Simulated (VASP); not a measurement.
Method: LDA (Ceperley-Alder, Perdew-Zunger), VASP's LDA PAW potentials (set 64) (plane waves; VASP 6.6.1).

A VASP calculation is set up with these files.

### INCAR
```
SYSTEM = HfS2
PREC = Accurate
ENCUT = 300
EDIFF = 1E-6
NELM = 100
ALGO = Normal
LREAL = .FALSE.
LASPH = .TRUE.
ISMEAR = 0
SIGMA = 0.01
LMAXMIX = 6
LWAVE = .FALSE.
LCHARG = .FALSE.
ISIF = 2
```

File KPOINTS:
```
Automatic mesh
0
Gamma
7 7 4
0 0 0
```

POSCAR:
```
HfS2
3.6170940
  1.0000000000   0.0000000000   0.0000000000
 -0.5000000000   0.8660253231   0.0000000000
  0.0000000000   0.0000000000   1.6637709719
Hf S
1 2
direct
  0.0000000000   0.0000000000   0.0000000000
  0.6666670000   0.3333330000   0.7639500000
  0.3333330000   0.6666670000   0.2360500000
```

POTCAR, in this order: Hf_pv S (LDA.64 set). Program: vasp_std.

Output

### OSZICAR
```
       N       E                     dE             d eps       ncg     rms          rms(c)
DAV:   1     0.640824682544E+02    0.64082E+02   -0.84743E+03   888   0.843E+02
DAV:   2    -0.228757507739E+02   -0.86958E+02   -0.84515E+02  1106   0.204E+02
DAV:   3    -0.265740649796E+02   -0.36983E+01   -0.36925E+01  1148   0.412E+01
DAV:   4    -0.266182464116E+02   -0.44181E-01   -0.44173E-01  1129   0.516E+00
DAV:   5    -0.266191963125E+02   -0.94990E-03   -0.94981E-03  1176   0.663E-01    0.525E+01
DAV:   6    -0.249605057922E+02    0.16587E+01   -0.55777E+00  1001   0.117E+01    0.385E+01
DAV:   7    -0.248729557365E+02    0.87550E-01   -0.15628E+00  1099   0.784E+00    0.334E+00
DAV:   8    -0.248233277072E+02    0.49628E-01   -0.22766E-01  1015   0.305E+00    0.190E+00
DAV:   9    -0.248201111686E+02    0.32165E-02   -0.31651E-02  1191   0.113E+00    0.833E-01
DAV:  10    -0.248201439516E+02   -0.32783E-04   -0.28699E-03  1099   0.319E-01    0.279E-01
DAV:  11    -0.248201953862E+02   -0.51435E-04   -0.43587E-04  1106   0.125E-01    0.419E-01
DAV:  12    -0.248201396032E+02    0.55783E-04   -0.22451E-04  1036   0.856E-02    0.435E-02
DAV:  13    -0.248201406186E+02   -0.10154E-05   -0.10771E-05  1269   0.240E-02    0.345E-03
DAV:  14    -0.248201406290E+02   -0.10454E-07   -0.28481E-07   763   0.380E-03
   1 F= -.24820141E+02 E0= -.24820141E+02  d E =-.422026E-11
```

File OUTCAR:
```
------------------------ aborting loop because EDIFF is reached ----------------------------------------
  FORCE on cell =-STRESS in cart. coord.  units (eV):
  Direction    XX          YY          ZZ          XY          YZ          ZX
  --------------------------------------------------------------------------------------
  Total       -1.3753168     -1.3753166     -0.7941895      0.0000000     -0.0000000     -0.0000000
  in kB      -32.3154208    -32.3154148    -18.6608400      0.0000000     -0.0000000     -0.0000000
  external PRESSURE =     -27.7638918 kB  Pullay stress =       0.0000000 kB
  volume of cell :       68.19
      direct lattice vectors                 reciprocal lattice vectors
     3.617094000  0.000000000  0.000000000     0.276465030  0.159617174  0.000000000
    -1.808547000  3.132495000  0.000000000     0.000000000  0.319234348  0.000000000
     0.000000000  0.000000000  6.018016000     0.000000000  0.000000000  0.166167720
  FREE ENERGIE OF THE ION-ELECTRON SYSTEM (eV)
  ---------------------------------------------------
  free  energy   TOTEN  =       -24.8201406290 eV

  energy  without entropy=      -24.8201406290  energy(sigma->0) =      -24.82014063
```
(Selected blocks of OUTCAR.)

At this cut-off the stress carries a Pulay error, which pulls relaxed volumes low.

The structure comes from a computed database's HfS2 entry; how it stands against other phases isn't given here. The cell was not relaxed at this level. The run is one of a series of settings (GGA removed, POTCAR Hf_pv S (LDA.64 set) against the base run), some of them coarse on purpose.
